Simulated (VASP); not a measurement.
Output of a VASP run:

### OSZICAR
```
       N       E                     dE             d eps       ncg     rms          rms(c)
DAV:   1     0.632868301842E+02    0.63287E+02   -0.52033E+03   640   0.118E+03
DAV:   2    -0.222045947257E+01   -0.65507E+02   -0.62681E+02   764   0.269E+02
DAV:   3    -0.118262051590E+02   -0.96057E+01   -0.95494E+01  1112   0.651E+01
DAV:   4    -0.123913246342E+02   -0.56512E+00   -0.56149E+00   908   0.207E+01
DAV:   5    -0.124281994166E+02   -0.36875E-01   -0.36867E-01  1000   0.406E+00    0.287E+00
DAV:   6    -0.122305316636E+02    0.19767E+00   -0.25407E-01   744   0.262E+00    0.176E+00
DAV:   7    -0.121987662069E+02    0.31765E-01   -0.13795E-01   924   0.181E+00    0.792E-01
DAV:   8    -0.121980841596E+02    0.68205E-03   -0.12071E-02   836   0.812E-01    0.480E-01
DAV:   9    -0.121982722857E+02   -0.18813E-03   -0.95213E-04   860   0.213E-01    0.151E-01
DAV:  10    -0.121982601317E+02    0.12154E-04   -0.38132E-04   720   0.100E-01    0.549E-02
DAV:  11    -0.121982790115E+02   -0.18880E-04   -0.54576E-05   732   0.560E-02    0.102E-02
DAV:  12    -0.121982798036E+02   -0.79206E-06   -0.61885E-06   920   0.220E-02
   1 F= -.12198280E+02 E0= -.12198280E+02  d E =-.109009E-25  mag=    -0.0000     0.0000     0.0000
       N       E                     dE             ncg
       N       E                     dE             ncg
       N       E                     dE             ncg
```

### OUTCAR
```
------------------------ aborting loop because EDIFF is reached ----------------------------------------
  FORCE on cell =-STRESS in cart. coord.  units (eV):
  Direction    XX          YY          ZZ          XY          YZ          ZX
  --------------------------------------------------------------------------------------
  Total       -0.0274936     -0.0274936     -0.0274936     -0.0000000      0.0000000      0.0000000
  in kB       -0.8770524     -0.8770524     -0.8770524     -0.0000000      0.0000000      0.0000000
  external PRESSURE =      -0.8770524 kB  Pullay stress =       0.0000000 kB
  volume of cell :       50.22
      direct lattice vectors                 reciprocal lattice vectors
     0.000000000  2.928389804  2.928389804    -0.170742296  0.170742296  0.170742296
     2.928389804  0.000000000  2.928389804     0.170742296 -0.170742296  0.170742296
     2.928389804  2.928389804  0.000000000     0.170742296  0.170742296 -0.170742296
 POSITION                                       TOTAL-FORCE (eV/Angst)
 -----------------------------------------------------------------------------------
      1.46419      1.46419      1.46419        -0.000000     -0.000000      0.000000
      4.39258      4.39258      4.39258         0.000000      0.000000     -0.000000
      0.00000      0.00000      0.00000         0.000000      0.000000      0.000000
 -----------------------------------------------------------------------------------
    total drift:                               -0.000000     -0.000000     -0.000000
  FREE ENERGIE OF THE ION-ELECTRON SYSTEM (eV)
  ---------------------------------------------------
  free  energy   TOTEN  =       -12.1982798036 eV

  energy  without entropy=      -12.1982798036  energy(sigma->0) =      -12.19827980

 Ion:    1  E_soc:     -0.0000011

 Ion:    2  E_soc:     -0.0000011

 Ion:    3  E_soc:     -0.0363636
```
(Selected blocks of OUTCAR.)

POSCAR:
```
Li2Se
1
    0.0000000000     2.9283898037     2.9283898037
    2.9283898037     0.0000000000     2.9283898037
    2.9283898037     2.9283898037     0.0000000000
Li Se
2 1
Direct
  0.2500000000   0.2500000000   0.2500000000
  0.7500000000   0.7500000000   0.7500000000
  0.0000000000   0.0000000000   0.0000000000
```

Problem. Reconstruct the remaining input files.

Solution. One answer among several that fit: the input of the run itself, LDA (Ceperley-Alder, Perdew-Zunger) with spin-orbit coupling, plane waves, VASP's LDA PAW potentials (set 64).

### KPOINTS
```
kpoints
0
G
  6 6 6
0 0 0
```

**KPOINTS_OPT**
```
k-points along high-symmetry lines
8
Line-mode
Reciprocal
  0.000000   0.000000   0.000000 ! GAMMA
  0.500000   0.000000   0.500000 ! X

  0.500000   0.000000   0.500000 ! X
  0.625000   0.250000   0.625000 ! U

  0.375000   0.375000   0.750000 ! K
  0.000000   0.000000   0.000000 ! GAMMA

  0.000000   0.000000   0.000000 ! GAMMA
  0.500000   0.500000   0.500000 ! L

  0.500000   0.500000   0.500000 ! L
  0.500000   0.250000   0.750000 ! W

  0.500000   0.250000   0.750000 ! W
  0.500000   0.000000   0.500000 ! X
```

INCAR:
```
# general
SYSTEM      =  Li2Se
PREC        =  Accurate
ENCUT       =  520
LREAL       =  F
LASPH       =  T

# electronic loop
EDIFF       =  1E-6
NELM        =  100
ALGO        =  Normal
LMAXMIX     =  4

# smearing
ISMEAR      =  0
SIGMA       =  0.05

# functional
GGA_COMPAT  =  F

# spin
MAGMOM      =  9*0
LSORBIT     =  T

# output
LWAVE       =  F
LCHARG      =  F
```

POTCAR, in this order: Li_sv Se (LDA.64 set). Program: vasp_ncl.

The compound is Li2Se in the antifluorite structure. It was relaxed first, which changed the volume by -7 %.
